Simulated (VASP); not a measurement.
# RbLuSeS (R3m) in VASP: further runs

Runs on RbLuSeS. Level: LDA. Tasks: single point, relaxation of cell and atoms.

All numbers are computed with VASP 6.6.1; they aren't measurements. Logs are shortened: lines on timing, memory, paths and dates and some standing lists are left out, and cuts for length are marked.

## Step 1: The cell of the first run

It takes space group R3m (No. 160, trigonal). Conventional cell: a = 3.976 Å, b = 3.976 Å, c = 22.763 Å, α = 90.00°, β = 90.00°, γ = 120.00°. Within 4.6 Å of Rb (site symmetry 3m) lie 3 S at 3.25 Å and 3 Se at 3.29 Å and 6 Rb at 3.98 Å and 6 Lu at 4.34 to 4.53 Å. Lu (site symmetry 3m) has 3 S at 2.68 Å and 3 Se at 2.77 Å within 3.5 Å. Se (site symmetry 3m) has 3 Lu at 2.77 Å and 3 Rb at 3.29 Å and 3 S at 3.73 Å within 3.8 Å. Within 3.5 Å of S (site symmetry 3m) lie 3 Lu at 2.68 Å and 3 Rb at 3.25 Å.

## Step 2: Single point, LDA

File INCAR:

```
  ALGO = Normal
  EDIFF = 1E-7
  ENCUT = 520
  GGA = CA
  ISIF = 2
  ISMEAR = 0
  LASPH = T
  LCHARG = F
  LREAL = F
  LWAVE = F
  NBANDS = 31
  NELM = 100
  PREC = Accurate
  SIGMA = 0.1
```

File KPOINTS:

```
k-points
0
Gamma
  6 6 6
```

File POSCAR:

```
RbLuSeS
1.0
    1.9878490426      1.1476835314      7.5875626214
   -1.9878490426      1.1476835314      7.5875626214
    0.0000000000     -2.2953720082      7.5875618733
Rb Lu Se S
1 1 1 1
Direct
    0.0018785924      0.0018785924      0.0018785924
    0.4967681295      0.4967681295      0.4967681295
    0.2318366573      0.2318366573      0.2318366573
    0.7695166208      0.7695166208      0.7695166208
```

Potentials or basis: VASP PAW PBE potentials, release 64 (Rb_sv, Lu, Se, S).

Run with:

```console
cat potpaw_PBE.64/Rb_sv/POTCAR potpaw_PBE.64/Lu/POTCAR potpaw_PBE.64/Se/POTCAR potpaw_PBE.64/S/POTCAR > POTCAR
mpirun -np 1 vasp_std > vasp.out
```

OUTCAR:

```text
EDIFF = 1E-7
   ENCUT = 520
   GGA = CA
   ISIF = 2
   ISMEAR = 0
   LASPH = T
   LREAL = F
   NELM = 100
   PREC = Accurate

 ion  position               nearest neighbor table
   1  0.002  0.002  0.002-   4 3.25   4 3.25   4 3.25   3 3.29   3 3.29   3 3.29   2 4.34   2 4.34
                             2 4.34   2 4.53   2 4.53   2 4.53
   2  0.497  0.497  0.497-   4 2.68   4 2.68   4 2.68   3 2.77   3 2.77   3 2.77   1 4.34   1 4.34
                             1 4.34   1 4.53   1 4.53   1 4.53
   3  0.232  0.232  0.232-   2 2.77   2 2.77   2 2.77   1 3.29   1 3.29   1 3.29
   4  0.770  0.770  0.770-   2 2.68   2 2.68   2 2.68   1 3.25   1 3.25   1 3.25

  LATTYP: Found a trigonal (rhomboedric) cell.
 ALAT       =     7.9271576141
 COS(alpha) =     0.8742344162

  Lattice vectors:

 A1 = (   1.9878490426,   1.1476835314,   7.5875626214)
 A2 = (  -1.9878490426,   1.1476835314,   7.5875626214)
 A3 = (   0.0000000000,  -2.2953720082,   7.5875618733)

Analysis of symmetry for initial positions (statically):
=====================================================================
 Subroutine PRICEL returns:
 Original cell was already a primitive cell.

 Routine SETGRP: Setting up the symmetry group for a
 trigonal (rhombohedral) supercell.

 Subroutine GETGRP returns: Found  6 space group operations
 (whereof  6 operations were pure point group operations)
 out of a pool of 12 trial point group operations.

The static configuration has the point symmetry C_3v.

Analysis of symmetry for dynamics (positions and initial velocities):
=====================================================================
 Subroutine PRICEL returns:
 Original cell was already a primitive cell.

 Routine SETGRP: Setting up the symmetry group for a
 trigonal (rhombohedral) supercell.

 Subroutine GETGRP returns: Found  6 space group operations
 (whereof  6 operations were pure point group operations)
 out of a pool of 12 trial point group operations.

The dynamic configuration has the point symmetry C_3v.

 Subroutine INISYM returns: Found  6 space group operations
 (whereof  6 operations are pure point group operations),
 and found     1 'primitive' translations

----------------------------------------------------------------------------------------

                                     Primitive cell

  volume of cell :     103.8627

  direct lattice vectors                    reciprocal lattice vectors
     1.987849043  1.147683531  7.587562621     0.251528154  0.145219838  0.043931576
    -1.987849043  1.147683531  7.587562621    -0.251528154  0.145219838  0.043931576
     0.000000000 -2.295372008  7.587561873     0.000000000 -0.290439704  0.043931481

  length of vectors
     7.927157614  7.927157614  7.927157614     0.293743420  0.293743420  0.293743420

  position of ions in fractional coordinates (direct lattice)
     0.001878592  0.001878592  0.001878592
     0.496768129  0.496768129  0.496768129
     0.231836657  0.231836657  0.231836657
     0.769516621  0.769516621  0.769516621

  ion indices of the primitive-cell ions
   primitive index   ion index
                 1           1
                 2           2
                 3           3
                 4           4

----------------------------------------------------------------------------------------

 KPOINTS: k-points

Automatic generation of k-mesh.
 Grid dimensions read from file:
 generate k-points for:    6    6    6

 Generating k-lattice:

  Cartesian coordinates                     Fractional coordinates (reciprocal lattice)
     0.041921359  0.024203306  0.007321929     0.166666667  0.000000000  0.000000000
    -0.041921359  0.024203306  0.007321929     0.000000000  0.166666667  0.000000000
     0.000000000 -0.048406617  0.007321914    -0.000000000 -0.000000000  0.166666667

  Length of vectors
     0.048957237  0.048957237  0.048957237

  Shift w.r.t. Gamma in fractional coordinates (k-lattice)
     0.000000000  0.000000000  0.000000000

 Subroutine IBZKPT returns following result:
 ===========================================

 Found     32 irreducible k-points:

 Following reciprocal coordinates:
            Coordinates               Weight
  0.000000  0.000000  0.000000      1.000000
  0.166667  0.000000 -0.000000      6.000000
  0.333333  0.000000 -0.000000      6.000000
  0.500000  0.000000 -0.000000      3.000000
  0.166667  0.166667 -0.000000      6.000000
  0.333333  0.166667 -0.000000     12.000000
[... 16 lines left out ...]
  0.500000  0.500000  0.166667      6.000000
 -0.333333  0.500000  0.166667     12.000000
 [... further k-points ...]
   k-points           NKPTS =     32   k-points in BZ     NKDIM =     32   number of bands    NBANDS=     31
   number of dos      NEDOS =    301   number of ions     NIONS =      4
   total plane-waves  NPLWV = 216000
   dimension x,y,z NGX =    60 NGY =   60 NGZ =   60
   dimension x,y,z NGXF=   120 NGYF=  120 NGZF=  120
   ions per type =               1   1   1   1
   NGX,Y,Z   is equivalent  to a cutoff of  12.58, 12.58, 12.58 a.u.
   NGXF,Y,Z  is equivalent  to a cutoff of  25.17, 25.17, 25.17 a.u.
 SYSTEM =  unknown system
   PREC   = accura    normal or accurate (medium, high low for compatibility)
   ISTART =      0    job   : 0-new  1-cont  2-samecut
   ICHARG =      2    charge: 1-file 2-atom 10-const
   ISPIN  =      1    spin polarized calculation?
   LNONCOLLINEAR =      F non collinear calculations
   LSORBIT =      F    spin-orbit coupling
   LASPH  =      T    aspherical Exc in radial PAW
   ENCUT  =  520.0 eV  38.22 Ry    6.18 a.u.  14.74 14.74 14.74*2*pi/ulx,y,z
   NELM   =    100;   NELMIN=  2; NELMDL= -5     # of ELM steps
   EDIFF  = 0.1E-06   stopping-criterion for ELM
   LREAL  =      F    real-space projection
   EDIFFG = 0.1E-05   stopping-criterion for IOM
   NSW    =      0    number of steps for IOM
   IBRION =     -1    ionic relax: 0-MD 1-quasi-New 2-CG
   NFREE  =      0    steps in history (QN), initial steepest desc. (CG)
   ISIF   =      2    stress and relaxation
   ISYM   =      2    0-nonsym 1-usesym 2-fastsym
   POTIM  = 0.5000    time-step for ionic-motion
   TEBEG  =    0.0;   TEEND  =   0.0 temperature during run
   PSTRESS=    0.0 pullay stress
   NELECT =      46.0000    total number of electrons
   NUPDOWN=      -1.0000    fix difference up-down
   EMIN   =  10.00;   EMAX   =-10.00  energy-range for DOS
   EFERMI =   0.00;   METHOD = LEGACY
   ISMEAR =     0;   SIGMA  =   0.10  broadening in eV -4-tet -1-fermi 0-gaus
   EFERMI_NEDOS =   21; number of points for ismear=-14 and -15
   IALGO  =     38    algorithm
   IMIX   =      4    mixing-type and parameters
     AMIX     =   0.40;   BMIX     =  1.00
     AMIX_MAG =   1.60;   BMIX_MAG =  1.00
  volume/ion in A,a.u.               =      25.97       175.23
  Fermi-wavevector in a.u.,A,eV,Ry     =   1.247884  2.358159 21.187188  1.557214
  Thomas-Fermi vector in A             =   2.381996
   LORBIT       =      0    0 simple, 1 ext, 2 COOP (PROOUT), +10 PAW based schemes
   GGA     = CA    functional components
   LHFCALC =     F    Hartree Fock is set to
   AEXX    =    0.0000 exact exchange contribution
   IVDW    =     0    specifies the selected vdW correction
   LEPSILON=     F    determine dielectric tensor
   LRPA    =     F    only Hartree local field effects (RPA)
 non-spin polarized calculation
 Gauss-broadening in eV      SIGMA  =   0.10
  energy-cutoff  :      520.00
  volume of cell :      103.86
 maximum number of plane-waves:      2824
   NGX = 29   NGY = 29   NGZ = 29

 number of electron      46.0000002 magnetization

 Free energy of the ion-electron system (eV)
  ---------------------------------------------------
  ext. energy  EPLUGINS =         0.00000000
  ---------------------------------------------------
  free energy    TOTEN  =       -22.36283995 eV

  energy without entropy =      -22.36283995  energy(sigma->0) =      -22.36283995

 E-fermi :   2.3833     XC(G=0):  -9.8230

 val. band max:        1.9627544231   @ k =   0.0000   0.0000   0.0000
 cond. band min:       3.6048949134   @ k =   0.5000   0.5000  -0.0000
 fundamental gap:      1.6421404902
 Fermi energy:         2.3832996875

 k-point     1 :       0.0000    0.0000    0.0000
  band No.  band energies     occupation
      1     -53.0422      2.00000
      2     -24.1760      2.00000
      3     -23.9835      2.00000
      4     -23.8834      2.00000
      5     -23.8834      2.00000
      6     -10.2975      2.00000
[... 23 lines left out ...]
     30       7.2203      0.00000
     31       8.0045      0.00000

 k-point     2 :       0.1667    0.0000   -0.0000
  band No.  band energies     occupation
      1     -53.0414      2.00000
      2     -24.1595      2.00000
      3     -23.9763      2.00000
      4     -23.9167      2.00000
      5     -23.8906      2.00000
      6     -10.1375      2.00000
[... 23 lines left out ...]
     30       7.6507      0.00000
     31       8.8317      0.00000

 k-point     3 :       0.3333    0.0000   -0.0000
  band No.  band energies     occupation
      1     -53.0399      2.00000
      2     -24.1263      2.00000
      3     -23.9835      2.00000
      4     -23.9605      2.00000
      5     -23.9049      2.00000
      6      -9.8575      2.00000
[... 23 lines left out ...]
     30       8.1470      0.00000
     31       8.6826      0.00000

 k-point     4 :       0.5000    0.0000   -0.0000
  band No.  band energies     occupation
      1     -53.0391      2.00000
      2     -24.1098      2.00000
      3     -24.0151      2.00000
      4     -23.9536      2.00000
      5     -23.9120      2.00000
      6      -9.8511      2.00000
[... 635 lines left out ...]
     30       8.4380      0.00000
     31       8.6611      0.00000

 k-point    23 :       0.5000    0.5000    0.1667
  band No.  band energies     occupation
      1     -53.0399      2.00000
      2     -24.1264      2.00000
      3     -23.9838      2.00000
      4     -23.9601      2.00000
      5     -23.9049      2.00000
      6      -9.8684      2.00000
[... 23 lines left out ...]
     30       8.1638      0.00000
     31       8.3416      0.00000

 k-point    24 :      -0.3333    0.5000    0.1667
  band No.  band energies     occupation
      1     -53.0391      2.00000
      2     -24.1090      2.00000
      3     -23.9983      2.00000
      4     -23.9542      2.00000
      5     -23.9294      2.00000
      6      -9.6610      2.00000
[... 23 lines left out ...]
     30       8.4686      0.00000
     31       8.5762      0.00000

 [... further k-points ...]

------------------------ aborting loop because EDIFF is reached ----------------------------------------

  FORCE on cell =-STRESS in cart. coord.  units (eV):
  Direction    XX          YY          ZZ          XY          YZ          ZX
  --------------------------------------------------------------------------------------
  -------------------------------------------------------------------------------------
  Total       -0.0596312     -0.0596312      0.0746231      0.0000000     -0.0000000      0.0000000
  in kB       -0.9198662     -0.9198662      1.1511294      0.0000000     -0.0000004      0.0000000
  external PRESSURE =      -0.2295344 kB  Pullay stress =       0.0000000 kB

 VOLUME and BASIS-vectors are now :
 -----------------------------------------------------------------------------
  energy-cutoff  :      520.00
  volume of cell :      103.86
      direct lattice vectors                 reciprocal lattice vectors
     1.987849043  1.147683531  7.587562621     0.251528154  0.145219838  0.043931576
    -1.987849043  1.147683531  7.587562621    -0.251528154  0.145219838  0.043931576
     0.000000000 -2.295372008  7.587561873     0.000000000 -0.290439704  0.043931481

 POSITION                                       TOTAL-FORCE (eV/Angst)
 -----------------------------------------------------------------------------------
      0.00000     -0.00000      0.04276         0.000000     -0.000000      0.033630
      0.00000     -0.00000     11.30778         0.000000      0.000000     -0.008933
      0.00000     -0.00000      5.27723         0.000000     -0.000000      0.022085
      0.00000     -0.00000     17.51627         0.000000      0.000000     -0.046782
 -----------------------------------------------------------------------------------
    total drift:                               -0.000000      0.000000      0.000168

  FREE ENERGIE OF THE ION-ELECTRON SYSTEM (eV)
  ---------------------------------------------------
  free  energy   TOTEN  =       -22.3628399474 eV

  energy  without entropy=      -22.3628399474  energy(sigma->0) =      -22.36283995
```

Wall time 4.6 min (1 thread of Intel Xeon Platinum 8259CL at 2.50GHz (Skylake/Cascade Lake), shared host); peak memory 0.46 GiB.

Results:

```
Free energy            : -22.3628 eV
Pressure               : 0.0 GPa
Largest force          : 0.047 eV/Å
Band gap on the k mesh : 1.64 eV (least direct gap 2.54 eV)
```

Forces on the atoms (eV/Å):
```
Rb   0.000  0.000  0.034
Lu   0.000  0.000 -0.009
Se   0.000  0.000  0.022
S    0.000  0.000 -0.047
```

Stress tensor (GPa, compression positive):
```
-0.09  0.00  0.00
 0.00 -0.09  0.00
 0.00  0.00  0.12
```

Caveat: the PAW data sets were made with another functional, which shifts forces and pressure a little; spin-orbit coupling is left out, which moves the levels of the heavy elements. A k mesh can miss the band edges.

## Step 3: Relaxation of cell and atoms, LDA

This run uses another cell than the first one, of 26.86 Å³/atom.

File INCAR:

```
SYSTEM = RbLuSeS
  ALGO = Normal
  EDIFF = 1E-6
  EDIFFG = -0.05
  ENCUT = 600
  GGA = CA
  IBRION = 2
  ISIF = 3
  ISMEAR = 0
  LASPH = .True.
  LCHARG = .False.
  LREAL = .False.
  LWAVE = .False.
  NELM = 80
  NSW = 100
  PREC = Accurate
  SIGMA = 0.1
```

File KPOINTS:

```
k-points
0
Gamma
  6 6 6
  0 0 0
```

File POSCAR:

```
RbLuSeS
1.0
    2.0109000000      1.1609900000      7.6714100000
   -2.0109000000      1.1609900000      7.6714100000
    0.0000000000     -2.3219900000      7.6714100000
Rb Lu Se S
1 1 1 1
Direct
    0.0000000000      0.0000000000      0.0000000000
    0.5000000000      0.5000000000      0.5000000000
    0.2303000000      0.2303000000      0.2303000000
    0.7697000000      0.7697000000      0.7697000000
```

Potentials or basis: VASP PAW PBE potentials, release 64 (Rb_sv, Lu, Se, S).

Run with:

```console
cat potpaw_PBE.64/Rb_sv/POTCAR potpaw_PBE.64/Lu/POTCAR potpaw_PBE.64/Se/POTCAR potpaw_PBE.64/S/POTCAR > POTCAR
mpirun -np 1 vasp_std > vasp.out
```

It took 29 min on 1 thread of Intel Xeon Platinum 8259CL at 2.50GHz (Skylake/Cascade Lake), shared host; peak memory 0.6 GiB.

It converged, with:

```
Free energy                           : -22.3637 eV
Relaxed volume                        : 25.88 Å³/atom
Relaxed cell                          : a = 7.940 Å, b = 7.940 Å, c = 7.940 Å, α = 28.92°, β = 28.92°, γ = 28.92°
Space group after relaxing (to 0.1 Å) : R3m (No. 160)
Energy gained by relaxing             : 17.7 meV/atom
Ionic steps                           : 7
Pressure after relaxing               : 0.0 GPa
Largest force after relaxing          : 0.038 eV/Å
Band gap on the k mesh                : 1.61 eV (least direct gap 2.50 eV)
```

Forces in eV/Å, atoms in the order of the input:
```
Rb   0.000  0.000  0.025
Lu   0.000  0.000 -0.001
Se   0.000  0.000 -0.038
S    0.000  0.000  0.015
```

Stress tensor (GPa, compression positive):
```
 0.07  0.00  0.00
 0.00  0.07  0.00
 0.00  0.00 -0.02
```

The path:
```csv
step,energy change (eV),largest force (eV/Å),pressure (GPa),volume (Å³)
1,0.0000,1.0284,-1.39,107.46
2,-0.0594,0.3479,0.29,103.88
3,-0.0610,0.2380,0.67,103.17
4,-0.0680,0.1319,-0.17,104.31
5,-0.0681,0.1371,-0.15,104.22
6,-0.0696,0.0892,-0.10,104.00
7,-0.0708,0.0384,0.04,103.53
```

Final structure:
```
Rb Lu Se S
1.0
     1.98266    1.14469    7.60323
    -1.98266    1.14469    7.60323
     0.00000   -2.28938    7.60323
Rb Lu Se S
1 1 1 1
Direct
  0.00199 0.00199 0.00199
  0.49675 0.49675 0.49675
  0.23215 0.23215 0.23215
  0.76911 0.76911 0.76911
```

Levels at points of the mesh, in eV from the valence-band top:
```csv
k point,band 20,band 21,band 22,band 23,band 24,band 25,band 26,band 27
"(0.00, 0.00, 0.00)",-2.04,-0.46,0.00,0.00,2.59,3.16,3.16,3.19
"(0.50, 0.00, 0.00)",-1.85,-1.78,-1.52,-1.01,2.14,3.67,4.74,5.13
"(0.50, 0.50, 0.00)",-2.09,-1.94,-1.05,-0.89,1.61,4.14,5.08,5.10
"(0.50, 0.50, 0.50)",-2.00,-1.48,-0.13,-0.13,3.22,3.23,3.23,3.62
```

Caveat: the PAW data sets were made with another functional, which shifts forces and pressure a little; spin-orbit coupling is left out, which moves the levels of the heavy elements; the relaxation stopped at a loose force limit of 0.05 eV/Å, so its end isn't a converged minimum.
